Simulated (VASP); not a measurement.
# CrSBr (Pmmn): band edges, masses and strain, part 2 of 9

Wanted: where the band edges of CrSBr lie, how heavy the carriers are and how strain moves the gap. The start is a computed cell from the Materials Project.

VASP 6.6.1; LDA, spin-polarised from a ferromagnetic start; plane waves and PAW (Cr_pv, S, Br).

Still holding for the runs below: The magnetic state follows from one typed start and may not be the lowest.

So far: The structure; Relaxation of the atoms.

### Step 3. Bands on a dense mesh

A dense even mesh and a path are solved together, since either alone can miss a band edge.

INCAR reads:

```
SYSTEM = CrSBr
PREC = Accurate
ENCUT = 400
EDIFF = 1E-06
NELM = 100
ISMEAR = 0
SIGMA = 0.02
LREAL = .FALSE.
ALGO = Normal
GGA = CA
NBANDS = 44
ISPIN = 2
MAGMOM = 3 3 0 0 0 0
LMAXMIX = 4
LORBIT = 11
LWAVE = .FALSE.
LCHARG = .FALSE.
KPAR = 4
ISIF = 2
```

POSCAR reads:

```
CrSBr
1.0
    3.5404560000      0.0000000000      0.0000000000
    0.0000000000      4.7554720000      0.0000000000
    0.0000000000      0.0000000000      8.3940420000
Cr S Br
2 2 2
Direct
    0.5000000000      0.0000000000      0.8832352131
    0.0000000000      0.5000000000      0.1167647869
    0.5000000000      0.5000000000      0.9335756368
    0.0000000000      0.0000000000      0.0664243632
    0.0000000000      0.0000000000      0.6762294748
    0.5000000000      0.5000000000      0.3237705252
```

KPOINTS reads:

```
Automatic mesh
0
Gamma
12 8 6
0 0 0
```

KPOINTS_OPT reads:

```
Line mode
24
Line-mode
Reciprocal
  0.00000000   0.00000000   0.00000000 GAMMA
  0.50000000   0.00000000   0.00000000 X

  0.50000000   0.00000000   0.00000000 X
  0.50000000   0.50000000   0.00000000 S

  0.50000000   0.50000000   0.00000000 S
  0.00000000   0.50000000   0.00000000 Y

  0.00000000   0.50000000   0.00000000 Y
  0.00000000   0.00000000   0.00000000 GAMMA

  0.00000000   0.00000000   0.00000000 GAMMA
  0.00000000   0.00000000   0.50000000 Z

  0.00000000   0.00000000   0.50000000 Z
  0.50000000   0.00000000   0.50000000 U

  0.50000000   0.00000000   0.50000000 U
  0.50000000   0.50000000   0.50000000 R

  0.50000000   0.50000000   0.50000000 R
  0.00000000   0.50000000   0.50000000 T

  0.00000000   0.50000000   0.50000000 T
  0.00000000   0.00000000   0.50000000 Z

  0.00000000   0.50000000   0.00000000 Y
  0.00000000   0.50000000   0.50000000 T

  0.50000000   0.00000000   0.50000000 U
  0.50000000   0.00000000   0.00000000 X

  0.50000000   0.50000000   0.00000000 S
  0.50000000   0.50000000   0.50000000 R
```

PAW data sets: Cr_pv, S and Br (LDA family, release 64).

Command:

```bash
mpirun -np 4 vasp_std
```

The log of the run:

```text
[... set-up lines as in an earlier step ...]
 entering main loop
       N       E                     dE             d eps       ncg     rms          rms(c)
DAV:   1     0.396918126059E+03    0.39692E+03   -0.21436E+04 26880   0.871E+02
DAV:   2    -0.100311203232E+02   -0.40695E+03   -0.38214E+03 26808   0.265E+02
DAV:   3    -0.414931428237E+02   -0.31462E+02   -0.30999E+02 29560   0.792E+01
DAV:   4    -0.421132268756E+02   -0.62008E+00   -0.61804E+00 29316   0.114E+01
DAV:   5    -0.421355226278E+02   -0.22296E-01   -0.22238E-01 38948   0.183E+00    0.186E+01
DAV:   6    -0.406898717030E+02    0.14457E+01   -0.21511E+01 29512   0.383E+01    0.179E+01
DAV:   7    -0.386081718543E+02    0.20817E+01   -0.12754E+01 29204   0.328E+01    0.742E+00
DAV:   8    -0.384848331224E+02    0.12334E+00   -0.95474E-01 30412   0.521E+00    0.314E+00
DAV:   9    -0.384790258556E+02    0.58073E-02   -0.13396E-01 32952   0.256E+00    0.123E+00
DAV:  10    -0.384693055303E+02    0.97203E-02   -0.47393E-02 28680   0.177E+00    0.452E-01
DAV:  11    -0.384692591525E+02    0.46378E-04   -0.30090E-03 29460   0.251E-01    0.212E-01
DAV:  12    -0.384692960418E+02   -0.36889E-04   -0.34563E-04 30848   0.825E-02    0.119E-01
DAV:  13    -0.384692853555E+02    0.10686E-04   -0.43465E-05 30052   0.405E-02    0.487E-02
DAV:  14    -0.384692820556E+02    0.32999E-05   -0.19524E-05 29704   0.183E-02    0.168E-02
DAV:  15    -0.384692827378E+02   -0.68219E-06   -0.35733E-06 27120   0.773E-03
   1 F= -.38469283E+02 E0= -.38469283E+02  d E =-.245941E-08  mag=     6.0000
 Start KPOINTS_OPT (optional k-point list driver)
k-point batch [1-140\288]
       N       E                     dE             ncg
DAV:   1    -0.179414594749E+05   -0.12407E+06    26992
DAV:   2    -0.731881213235E+05   -0.55247E+05    27508
DAV:   3    -0.771917095150E+05   -0.40036E+04    29756
DAV:   4    -0.772719153511E+05   -0.80206E+02    30204
DAV:   5    -0.772743184434E+05   -0.24031E+01    33328
DAV:   6    -0.772743516714E+05   -0.33228E-01    28120
DAV:   7    -0.772743524469E+05   -0.77550E-03    29120
DAV:   8    -0.772743524718E+05   -0.24927E-04    25024
DAV:   9    -0.772743524733E+05   -0.14359E-05    20576
DAV:  10    -0.772743524736E+05   -0.36160E-06    20080
[...]
k-point batch [281-288\288]
       N       E                     dE             ncg
DAV:   1     0.149378697271E+06   -0.13628E+05     1552
DAV:   2     0.146354806890E+06   -0.30239E+04     1584
DAV:   3     0.146145159995E+06   -0.20965E+03     1672
DAV:   4     0.146141208097E+06   -0.39519E+01     1740
DAV:   5     0.146141085724E+06   -0.12237E+00     1964
DAV:   6     0.146141084449E+06   -0.12749E-02     1576
DAV:   7     0.146141084419E+06   -0.29425E-04     1684
DAV:   8     0.146141084418E+06   -0.87355E-06     1340
```

Wall time 3.9 min (4 MPI ranks of Intel Xeon 6975P-C (Granite Rapids), shared host); peak memory 5.2 GiB.

From OUTCAR (step 3):

```text
 Found    140 irreducible k-points:

   k-points           NKPTS =    140   k-points in BZ     NKDIM =    140   number of bands    NBANDS=     44

   NELECT =      50.0000    total number of electrons

 E-fermi :   3.1411

 spin component 1
 k-point     1 :       0.0000    0.0000    0.0000
  band No.  band energies     occupation
    ...
     24       1.9647      1.00000
     25       2.0153      1.00000
     26       2.0749      1.00000
     27       2.6916      1.00000
     28       2.9271      1.00000
     29       3.3045      0.00000
     30       3.3700      0.00000
     31       4.8050      0.00000
     32       4.9559      0.00000
     33       6.9207      0.00000
    ...

 k-point     2 :       0.0833    0.0000    0.0000
  band No.  band energies     occupation
    ...
     24       2.0278      1.00000
     25       2.1707      1.00000
     26       2.2037      1.00000
     27       2.6950      1.00000
     28       2.8981      1.00000
     29       3.3176      0.00000
     30       3.3668      0.00000
     31       4.5987      0.00000
     32       4.7880      0.00000
     33       6.9227      0.00000
    ...

 k-point     3 :       0.1667    0.0000    0.0000
  band No.  band energies     occupation
    ...
     24       2.0664      1.00000
     25       2.3281      1.00000
     26       2.3601      1.00000
     27       2.7132      1.00000
     28       2.8109      1.00000
     29       3.3352      0.00000
     30       3.3412      0.00000
     31       4.3213      0.00000
     32       4.4859      0.00000
     33       6.9247      0.00000
    ...

 k-point     4 :       0.2500    0.0000    0.0000
  band No.  band energies     occupation
    ...
     24       2.1304      1.00000
     25       2.3828      1.00000
     26       2.4099      1.00000
     27       2.6692      1.00000
     28       2.7375      1.00000
     29       3.2896      0.00000
     30       3.3194      0.00000
     31       4.3190      0.00000
     32       4.3424      0.00000
     33       6.9251      0.00000
    ...

  Total       -3.4289421     -4.5265421     -1.0951903      0.0000000      0.0000000      0.0000000
  in kB      -38.8728846    -51.3160448    -12.4158429      0.0000000      0.0000000      0.0000000
  external PRESSURE =     -34.2015908 kB  Pullay stress =       0.0000000 kB

 POSITION                                       TOTAL-FORCE (eV/Angst)
 -----------------------------------------------------------------------------------
      1.77023      0.00000      7.41391         0.000000      0.000000      0.000082
      0.00000      2.37774      0.98013         0.000000      0.000000     -0.000082
      1.77023      2.37774      7.83647         0.000000      0.000000     -0.000770
      0.00000      0.00000      0.55757         0.000000      0.000000      0.000770
      0.00000      0.00000      5.67630         0.000000      0.000000     -0.001824
      1.77023      2.37774      2.71774         0.000000      0.000000      0.001824
 -----------------------------------------------------------------------------------
    total drift:                                0.000000     -0.000000      0.000000

  FREE ENERGIE OF THE ION-ELECTRON SYSTEM (eV)
  ---------------------------------------------------
  free  energy   TOTEN  =       -38.4692827378 eV

  energy  without entropy=      -38.4692827354  energy(sigma->0) =      -38.46928274

 total charge
# of ion       s       p       d       tot
------------------------------------------
    1        0.287   6.281   4.123  10.691
    2        0.287   6.281   4.123  10.691
    3        1.332   2.389   0.000   3.721
    4        1.332   2.389   0.000   3.721
    5        1.614   3.225   0.024   4.864
    6        1.614   3.225   0.024   4.864
--------------------------------------------------
tot          6.466  23.790   8.294  38.550

 magnetization (x)
# of ion       s       p       d       tot
------------------------------------------
    1        0.040   0.030   2.774   2.843
    2        0.040   0.030   2.774   2.843
    3       -0.005  -0.084   0.000  -0.089
    4       -0.005  -0.084   0.000  -0.089
    5        0.001   0.018   0.007   0.026
    6        0.001   0.018   0.007   0.026
--------------------------------------------------
tot          0.072  -0.073   5.561   5.559

[... 6 parts as in an earlier step ...]

[... 11 further parts left out ...]
```

Numbers from this step:

| Property | Result |
| --- | --- |
| SCF cycles | 15 |
| bands | 44 |
| irreducible k-points | 140 |
| free energy (TOTEN) | -38.47 eV |
| Fermi energy | 3.141 eV |
| pressure | -3.420 GPa |
| least gap on mesh and path | 0.1198 eV |
| least direct gap on mesh and path | 0.1200 eV |

Spin up. Electronic bands along the path, in eV, zero at the valence-band top; v1 is the highest filled band, c1 the lowest empty one:

| point | v4 | v3 | v2 | v1 | c1 | c2 | c3 | c4 |
| --- | --- | --- | --- | --- | --- | --- | --- | --- |
| Γ | -1.07 | -1.01 | -0.39 | -0.15 | 0.22 | 0.29 | 1.72 | 1.87 |
| 0.48 of the way | -0.69 | -0.68 | -0.39 | -0.35 | 0.22 | 0.24 | 1.24 | 1.25 |
| X | -0.95 | -0.95 | -0.52 | -0.52 | 0.18 | 0.18 | 1.62 | 1.62 |
| 0.52 of the way | -0.91 | -0.91 | -0.63 | -0.63 | 1.38 | 1.38 | 1.71 | 1.71 |
| S | -0.91 | -0.91 | -0.56 | -0.56 | 1.78 | 1.78 | 2.26 | 2.26 |
| 0.48 of the way | -0.68 | -0.68 | -0.52 | -0.52 | 1.37 | 1.37 | 2.32 | 2.32 |
| Y | -0.71 | -0.71 | -0.43 | -0.43 | 2.02 | 2.02 | 2.17 | 2.17 |
| 0.52 of the way | -0.87 | -0.81 | -0.66 | -0.61 | 1.10 | 1.78 | 1.82 | 1.98 |
| Γ | -1.07 | -1.01 | -0.39 | -0.15 | 0.22 | 0.29 | 1.72 | 1.87 |
| 0.52 of the way | -1.07 | -1.04 | -0.49 | -0.06 | 0.15 | 0.36 | 1.76 | 1.86 |
| Z | -1.07 | -1.07 | -0.55 | 0.00 | 0.12 | 0.39 | 1.81 | 1.83 |
| 0.52 of the way | -0.74 | -0.51 | -0.44 | -0.35 | 0.20 | 0.28 | 0.89 | 1.25 |
| U | -0.95 | -0.95 | -0.50 | -0.50 | 0.19 | 0.19 | 1.61 | 1.61 |
| 0.48 of the way | -0.92 | -0.92 | -0.65 | -0.65 | 1.22 | 1.22 | 1.70 | 1.70 |
| R | -0.91 | -0.91 | -0.60 | -0.60 | 1.69 | 1.69 | 2.19 | 2.19 |
| 0.48 of the way | -0.62 | -0.62 | -0.45 | -0.45 | 1.40 | 1.40 | 2.35 | 2.35 |
| T | -0.71 | -0.71 | -0.52 | -0.52 | 2.01 | 2.01 | 2.09 | 2.09 |
| 0.48 of the way | -0.81 | -0.78 | -0.70 | -0.68 | 1.10 | 1.89 | 1.95 | 2.05 |
| Z | -1.07 | -1.07 | -0.55 | 0.00 | 0.12 | 0.39 | 1.81 | 1.83 |
| jump to Y | -0.71 | -0.71 | -0.43 | -0.43 | 2.02 | 2.02 | 2.17 | 2.17 |
| 0.52 of the way | -0.71 | -0.71 | -0.48 | -0.48 | 2.01 | 2.01 | 2.13 | 2.13 |
| T | -0.71 | -0.71 | -0.52 | -0.52 | 2.01 | 2.01 | 2.09 | 2.09 |
| jump to U | -0.95 | -0.95 | -0.50 | -0.50 | 0.19 | 0.19 | 1.61 | 1.61 |
| 0.48 of the way | -0.95 | -0.95 | -0.51 | -0.51 | 0.19 | 0.19 | 1.61 | 1.61 |
| X | -0.95 | -0.95 | -0.52 | -0.52 | 0.18 | 0.18 | 1.62 | 1.62 |
| jump to S | -0.91 | -0.91 | -0.56 | -0.56 | 1.78 | 1.78 | 2.26 | 2.26 |

Of the projections kept (Cr, S, Br), the largest for each band there; the rest of the weight can lie on other orbitals:

```
point       v4       v3       v2       v1       c1       c2       c3       c4
    Γ  Cr 1.00  Cr 0.67  Cr 0.59  Cr 0.75  Cr 0.85  Cr 0.79  Cr 0.62  Cr 0.58
    X  Cr 0.99  Cr 0.99  Cr 0.73  Cr 0.73  Cr 0.87  Cr 0.87  Cr 0.70  Cr 0.70
    S  Cr 0.99  Cr 0.99  Cr 0.86  Cr 0.86  Cr 0.68  Cr 0.68  Cr 0.63  Cr 0.63
    Y  Cr 0.81  Cr 0.81  Cr 0.84  Cr 0.84  Cr 0.61  Cr 0.61  Cr 0.65  Cr 0.65
    Γ  Cr 1.00  Cr 0.67  Cr 0.59  Cr 0.75  Cr 0.85  Cr 0.79  Cr 0.62  Cr 0.58
    Z  Cr 0.79  Cr 1.00  Cr 0.66  Cr 0.70  Cr 0.91  Cr 0.77  Cr 0.61  Cr 0.58
```

Spin down. The electronic bands at the labelled points (eV, zero at the valence-band top; v1 is the highest filled band, c1 the lowest empty one):

| point | v4 | v3 | v2 | v1 | c1 | c2 | c3 | c4 |
| --- | --- | --- | --- | --- | --- | --- | --- | --- |
| Γ | -2.41 | -1.40 | -0.97 | -0.85 | 0.58 | 0.67 | 0.80 | 1.50 |
| 0.48 of the way | -2.50 | -2.32 | -1.96 | -1.57 | 1.02 | 1.29 | 1.32 | 1.46 |
| X | -2.35 | -2.35 | -2.12 | -2.12 | 0.90 | 0.90 | 1.38 | 1.38 |
| 0.52 of the way | -2.45 | -2.45 | -2.10 | -2.10 | 0.72 | 0.72 | 1.57 | 1.57 |
| S | -2.77 | -2.77 | -2.19 | -2.19 | 1.15 | 1.15 | 1.58 | 1.58 |
| 0.48 of the way | -2.34 | -2.34 | -2.05 | -2.05 | 1.21 | 1.21 | 1.44 | 1.44 |
| Y | -2.07 | -2.07 | -1.80 | -1.80 | 0.73 | 0.73 | 1.48 | 1.48 |
| 0.52 of the way | -2.34 | -1.98 | -1.47 | -1.46 | 0.78 | 0.85 | 1.07 | 1.36 |
| Γ | -2.41 | -1.40 | -0.97 | -0.85 | 0.58 | 0.67 | 0.80 | 1.50 |
| 0.52 of the way | -2.36 | -1.69 | -1.00 | -0.88 | 0.58 | 0.69 | 0.80 | 1.50 |
| Z | -2.32 | -2.05 | -1.02 | -0.91 | 0.58 | 0.71 | 0.79 | 1.50 |
| 0.52 of the way | -2.23 | -2.22 | -2.10 | -1.68 | 0.96 | 1.25 | 1.28 | 1.44 |
| U | -2.34 | -2.34 | -2.12 | -2.12 | 0.94 | 0.94 | 1.40 | 1.40 |
| 0.48 of the way | -2.45 | -2.45 | -2.01 | -2.01 | 0.68 | 0.68 | 1.56 | 1.56 |
| R | -2.87 | -2.87 | -2.10 | -2.10 | 1.12 | 1.12 | 1.56 | 1.56 |
| 0.48 of the way | -2.55 | -2.55 | -1.89 | -1.89 | 1.20 | 1.20 | 1.60 | 1.60 |
| T | -2.06 | -2.06 | -1.33 | -1.33 | 0.72 | 0.72 | 1.47 | 1.47 |
| 0.48 of the way | -2.27 | -1.75 | -1.57 | -1.36 | 0.80 | 0.85 | 1.11 | 1.38 |
| Z | -2.32 | -2.05 | -1.02 | -0.91 | 0.58 | 0.71 | 0.79 | 1.50 |
| jump to Y | -2.07 | -2.07 | -1.80 | -1.80 | 0.73 | 0.73 | 1.48 | 1.48 |
| 0.52 of the way | -2.07 | -2.07 | -1.52 | -1.52 | 0.72 | 0.72 | 1.47 | 1.47 |
| T | -2.06 | -2.06 | -1.33 | -1.33 | 0.72 | 0.72 | 1.47 | 1.47 |
| jump to U | -2.34 | -2.34 | -2.12 | -2.12 | 0.94 | 0.94 | 1.40 | 1.40 |
| 0.48 of the way | -2.34 | -2.34 | -2.12 | -2.12 | 0.92 | 0.92 | 1.39 | 1.39 |
| X | -2.35 | -2.35 | -2.12 | -2.12 | 0.90 | 0.90 | 1.38 | 1.38 |
| jump to S | -2.77 | -2.77 | -2.19 | -2.19 | 1.15 | 1.15 | 1.58 | 1.58 |

Of the projections kept (Cr, S, Br), the largest for each band there; the rest of the weight can lie on other orbitals:

```
point       v4       v3       v2       v1       c1       c2       c3       c4
    Γ  Br 0.76  Br 0.59   S 0.52   S 0.76  Cr 1.00  Cr 0.90  Cr 0.98  Cr 1.00
    X   S 0.65   S 0.65  Br 0.85  Br 0.85  Cr 0.88  Cr 0.88  Cr 0.97  Cr 0.97
    S  Cr 0.33  Cr 0.33  Br 0.69  Br 0.69  Cr 0.96  Cr 0.96  Cr 0.97  Cr 0.97
    Y  Br 0.63  Br 0.63  Br 0.46  Br 0.46  Cr 0.93  Cr 0.93  Cr 0.95  Cr 0.95
    Γ  Br 0.76  Br 0.59   S 0.52   S 0.76  Cr 1.00  Cr 0.90  Cr 0.98  Cr 1.00
    Z  Br 0.76  Br 0.51   S 0.53   S 0.80  Cr 1.00  Cr 0.91  Cr 0.98  Cr 1.00
```

At -3.4 GPa the cell is away from the equilibrium volume of this level: left free, it would shrink.

(Continued in part 3 of 9.)

[Lines on the potential files, build, host, timing and source positions are cut from VASP's logs without a mark.]

[Logs are printed without paths, hosts, clocks, repeated set-up lines and the standing remarks that a program may print on its own settings, such as how far it seeks lower states.]

[Hosts, paths, dates, database ids (printed as entryN), source tags and the programs' standing remarks are cut or masked in the printed files.]

[In band tables of VASP the shares of atoms and orbitals are scaled to a sum of 1 inside the atoms' spheres.]

[Gaps and slopes under strain along one axis are those of the sampled path and mesh points; where strain splits equal valleys, another of them can be the edge.]
